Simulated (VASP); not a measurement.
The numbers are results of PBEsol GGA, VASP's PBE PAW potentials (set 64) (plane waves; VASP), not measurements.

VASP input:

### INCAR
```
# general
SYSTEM  = CdSe(110) slab
PREC    = Normal
ENCUT   = 400   # plane-wave cut-off (eV)
LREAL   = .False.
LASPH   = .True.   # aspherical one-centre terms

# electronic loop
EDIFF   = 1E-5   # SCF stop (eV)
NELM    = 100   # most electronic steps
NELMIN  = 4
ALGO    = Normal   # blocked Davidson
LMAXMIX = 4   # l cut-off of mixed one-centre charges

# smearing
ISMEAR  = 0
SIGMA   = 0.05   # width (eV)

# functional
GGA     = PS   # PBEsol

# ions
IBRION  = 2   # conjugate gradients
NSW     = 120   # most ionic steps
ISIF    = 2   # forces and stress, cell fixed
EDIFFG  = -0.03   # ionic stop

# output
LWAVE   = .True.
LCHARG  = .False.

# other
LDIPOL  = .True.
IDIPOL  = 3
DIPOL   = 0.5 0.5 0.5
```

KPOINTS:
```
K-points
0
gamma
  4 5 1
0 0 0
```

POSCAR:
```
CdSe(110) slab
1.0
  6.0931174012   0.0000000000   0.0000000000
  0.0000000000   4.3084846066   0.0000000000
  0.0000000000   0.0000000000  28.0323564674
Cd Se
6 6
direct
  0.9426995498   0.0000000000   0.6733184254
  0.5185868458   0.5000000000   0.6209128179
  0.0154965542   0.0000000000   0.5362056465
  0.5154965542   0.5000000000   0.4637943535
  0.0185868458   0.0000000000   0.3790871821
  0.4426995498   0.5000000000   0.3266815746
  0.2662642493   0.0000000000   0.6141636281
  0.7465998684   0.5000000000   0.6998367555
  0.2603529325   0.0000000000   0.4592036310
  0.7603529325   0.5000000000   0.5407963690
  0.2465998684   0.0000000000   0.3001632445
  0.7662642493   0.5000000000   0.3858363719
```

POTCAR, in this order: Cd Se (PBE.64 set). Program: vasp_std.

The resulting files:

### OSZICAR
```
       N       E                     dE             d eps       ncg     rms          rms(c)
DAV:   1     0.734978537326E+03    0.73498E+03   -0.39023E+04  1168   0.111E+03
DAV:   2     0.286443907139E+02   -0.70633E+03   -0.68935E+03  1392   0.300E+02
DAV:   3    -0.365331815335E+02   -0.65178E+02   -0.64635E+02  1304   0.875E+01
DAV:   4    -0.385122644791E+02   -0.19791E+01   -0.19724E+01  1328   0.141E+01
DAV:   5    -0.385535373260E+02   -0.41273E-01   -0.41260E-01  1352   0.188E+00    0.148E+01
DAV:   6    -0.360672033148E+02    0.24863E+01   -0.56300E+00  1400   0.150E+01    0.116E+01
DAV:   7    -0.359747381437E+02    0.92465E-01   -0.25829E+00  1240   0.533E+00    0.373E+00
DAV:   8    -0.359338832496E+02    0.40855E-01   -0.38232E-01  1304   0.386E+00    0.912E-01
DAV:   9    -0.359342783469E+02   -0.39510E-03   -0.47358E-02  1280   0.145E+00    0.309E-01
DAV:  10    -0.359349555192E+02   -0.67717E-03   -0.37205E-03  1280   0.301E-01    0.121E-01
DAV:  11    -0.359355139662E+02   -0.55845E-03   -0.54437E-04  1288   0.115E-01    0.582E-02
DAV:  12    -0.359357406068E+02   -0.22664E-03   -0.16118E-04  1240   0.602E-02    0.200E-02
DAV:  13    -0.359357920294E+02   -0.51423E-04   -0.12459E-05   904   0.161E-02    0.106E-02
DAV:  14    -0.359358643182E+02   -0.72289E-04   -0.21446E-05   928   0.142E-02    0.455E-03
DAV:  15    -0.359358827507E+02   -0.18433E-04   -0.17724E-06   792   0.777E-03    0.286E-03
DAV:  16    -0.359359036394E+02   -0.20889E-04   -0.18073E-06   792   0.391E-03    0.165E-03
DAV:  17    -0.359359173652E+02   -0.13726E-04   -0.89266E-07   776   0.218E-03    0.103E-03
DAV:  18    -0.359359254114E+02   -0.80462E-05   -0.48532E-07   800   0.142E-03
   1 F= -.35935925E+02 E0= -.35935925E+02  d E =-.359359E+02
       N       E                     dE             d eps       ncg     rms          rms(c)
DAV:   1    -0.359373487664E+02   -0.14314E-02   -0.27194E-01  1152   0.199E+00    0.159E-01
DAV:   2    -0.359379491586E+02   -0.60039E-03   -0.68156E-03  1296   0.261E-01    0.595E-02
DAV:   3    -0.359379376290E+02    0.11530E-04   -0.73441E-05  1120   0.341E-02    0.412E-02
DAV:   4    -0.359379333194E+02    0.43096E-05   -0.39777E-05  1096   0.239E-02
   2 F= -.35937933E+02 E0= -.35937933E+02  d E =-.200791E-02
       N       E                     dE             d eps       ncg     rms          rms(c)
DAV:   1    -0.359378249570E+02    0.11267E-03   -0.58879E-01  1152   0.293E+00    0.236E-01
DAV:   2    -0.359391145201E+02   -0.12896E-02   -0.14712E-02  1296   0.384E-01    0.862E-02
DAV:   3    -0.359390898954E+02    0.24625E-04   -0.16208E-04  1320   0.505E-02    0.593E-02
DAV:   4    -0.359390800476E+02    0.98478E-05   -0.78686E-05  1104   0.331E-02
   3 F= -.35939080E+02 E0= -.35939080E+02  d E =-.315464E-02
       N       E                     dE             d eps       ncg     rms          rms(c)
DAV:   1    -0.359393958437E+02   -0.30595E-03   -0.24999E-01  1152   0.191E+00    0.845E-02
DAV:   2    -0.359396123278E+02   -0.21648E-03   -0.24454E-03  1272   0.187E-01    0.355E-02
DAV:   3    -0.359396073193E+02    0.50085E-05   -0.30311E-05  1024   0.241E-02    0.234E-02
DAV:   4    -0.359396040962E+02    0.32231E-05   -0.15521E-05   728   0.176E-02
   4 F= -.35939604E+02 E0= -.35939604E+02  d E =-.524049E-03
       N       E                     dE             d eps       ncg     rms          rms(c)
DAV:   1    -0.359389964880E+02    0.61083E-03   -0.12794E+00  1152   0.433E+00    0.185E-01
DAV:   2    -0.359401034137E+02   -0.11069E-02   -0.12424E-02  1264   0.424E-01    0.807E-02
DAV:   3    -0.359400789358E+02    0.24478E-04   -0.15607E-04  1368   0.539E-02    0.546E-02
DAV:   4    -0.359400620797E+02    0.16856E-04   -0.67965E-05  1296   0.359E-02    0.170E-02
DAV:   5    -0.359400630460E+02   -0.96625E-06   -0.11453E-05   792   0.134E-02
   5 F= -.35940063E+02 E0= -.35940063E+02  d E =-.982998E-03
       N       E                     dE             d eps       ncg     rms          rms(c)
DAV:   1    -0.359400562942E+02    0.57856E-05   -0.50981E-01  1152   0.265E+00    0.114E-01
DAV:   2    -0.359405015086E+02   -0.44521E-03   -0.50224E-03  1256   0.262E-01    0.431E-02
DAV:   3    -0.359404936996E+02    0.78091E-05   -0.60130E-05  1344   0.331E-02    0.316E-02
DAV:   4    -0.359404899092E+02    0.37904E-05   -0.22271E-05   984   0.204E-02
   6 F= -.35940490E+02 E0= -.35940490E+02  d E =-.426863E-03
```

### OUTCAR
```
------------------------ aborting loop because EDIFF is reached ----------------------------------------
  FORCE on cell =-STRESS in cart. coord.  units (eV):
  Direction    XX          YY          ZZ          XY          YZ          ZX
  --------------------------------------------------------------------------------------
  Total       -1.5724829     -2.1651192     -1.1426186      0.0000000      0.0000000      0.0000000
  in kB       -3.4235195     -4.7137734     -2.4876436      0.0000000      0.0000000      0.0000000
  external PRESSURE =      -3.5416455 kB  Pullay stress =       0.0000000 kB
  volume of cell :      735.91
      direct lattice vectors                 reciprocal lattice vectors
     6.093117401  0.000000000  0.000000000     0.164119602  0.000000000  0.000000000
     0.000000000  4.308484607  0.000000000     0.000000000  0.232100168  0.000000000
     0.000000000  0.000000000 28.032356467     0.000000000  0.000000000  0.035673062
 POSITION                                       TOTAL-FORCE (eV/Angst)
 -----------------------------------------------------------------------------------
      5.74737      0.00000     18.87077        -0.011900      0.000000     -0.005979
      3.16004      2.15424     17.39811        -0.008667      0.000000     -0.006715
      0.08741      0.00000     15.02089        -0.002286      0.000000     -0.016308
      3.13396      2.15424     13.01147        -0.002286      0.000000      0.016308
      0.11349      0.00000     10.63424        -0.008667      0.000000      0.006715
      2.70081      2.15424      9.16158        -0.011900      0.000000      0.005979
      1.62712      0.00000     17.19132        -0.000216      0.000000     -0.006188
      4.53774      2.15424     19.62068         0.020620      0.000000     -0.017799
      1.59639      0.00000     12.86981         0.002449      0.000000     -0.010620
      4.64294      2.15424     15.16255         0.002449      0.000000      0.010620
      1.49118      0.00000      8.41168         0.020620      0.000000      0.017799
      4.67368      2.15424     10.84103        -0.000216      0.000000      0.006188
 -----------------------------------------------------------------------------------
    total drift:                               -0.002155      0.000000     -0.000012
  FREE ENERGIE OF THE ION-ELECTRON SYSTEM (eV)
  ---------------------------------------------------
  free  energy   TOTEN  =       -35.9404899092 eV

  energy  without entropy=      -35.9404899092  energy(sigma->0) =      -35.94048991

 reached required accuracy - stopping structural energy minimisation
```
(Selected blocks of OUTCAR.)

### CONTCAR
```
CdSe(110) slab
   1.00000000000000
     6.0931174011999998    0.0000000000000000    0.0000000000000000
     0.0000000000000000    4.3084846066000004    0.0000000000000000
     0.0000000000000000    0.0000000000000000   28.0323564673999996
  Cd              Se
     6     6
Direct
     0.9432564887777702    0.0000000000000000    0.6731782892796959
     0.5186251920088301    0.5000000000000000    0.6206439423953950
     0.0143449582639215    0.0000000000000000    0.5358411782771139
     0.5143449582639216    0.5000000000000000    0.4641588217228861
     0.0186251920088300    0.0000000000000000    0.3793560576046050
     0.4432564887777700    0.5000000000000000    0.3268217107203040
     0.2670425941423292    0.0000000000000000    0.6132671378315627
     0.7447326426655702    0.5000000000000000    0.6999296167369384
     0.2619981241415719    0.0000000000000000    0.4591055305087157
     0.7619981241415721    0.5000000000000000    0.5408944694912844
     0.2447326426655701    0.0000000000000000    0.3000703832630616
     0.7670425941423292    0.5000000000000000    0.3867328621684373
```

**OUTCAR**
```
 val. band max:       -2.7016789592   @ k =   0.0000   0.0000   0.0000

 cond. band min:      -1.5995596919   @ k =   0.0000   0.0000   0.0000


 Fermi energy:        -2.4443336675

 k-point     1 :       0.0000    0.0000    0.0000
  band No.  band energies     occupation
      1     -15.2214      2.00000
      2     -15.1021      2.00000
      3     -14.8944      2.00000
      4     -14.7744      2.00000
      5     -14.5956      2.00000
      6     -14.5948      2.00000
      7     -10.6404      2.00000
      8     -10.6382      2.00000
      9     -10.5971      2.00000
     10     -10.5793      2.00000
     11     -10.5315      2.00000
     12     -10.5131      2.00000
     13     -10.4871      2.00000
     14     -10.4326      2.00000
     15     -10.4268      2.00000
     16     -10.4171      2.00000
     17     -10.4009      2.00000
     18     -10.3941      2.00000
     19     -10.3807      2.00000
     20     -10.3456      2.00000
     21     -10.3334      2.00000
     22     -10.3070      2.00000
     23     -10.2695      2.00000
     24     -10.2645      2.00000
     25     -10.2642      2.00000
     26     -10.2349      2.00000
     27     -10.2127      2.00000
     28     -10.2116      2.00000
     29     -10.2044      2.00000
     30     -10.2025      2.00000
     31     -10.1626      2.00000
     32     -10.1471      2.00000
     33     -10.1244      2.00000
     34     -10.0257      2.00000
     35      -9.8527      2.00000
     36      -9.8202      2.00000
     37      -6.7242      2.00000
     38      -6.5439      2.00000
     39      -5.9426      2.00000
     40      -5.7965      2.00000
     41      -5.2786      2.00000
     42      -4.8336      2.00000
     43      -4.8178      2.00000
     44      -4.4374      2.00000
     45      -4.4322      2.00000
     46      -4.1457      2.00000
     47      -3.9765      2.00000
     48      -3.6573      2.00000
     49      -3.5665      2.00000
     50      -3.1291      2.00000
     51      -2.9936      2.00000
...
```

The cell is a thin slab with vacuum, built from CdSe (zinc blende, whereas wurtzite is the usual form): (110) face.
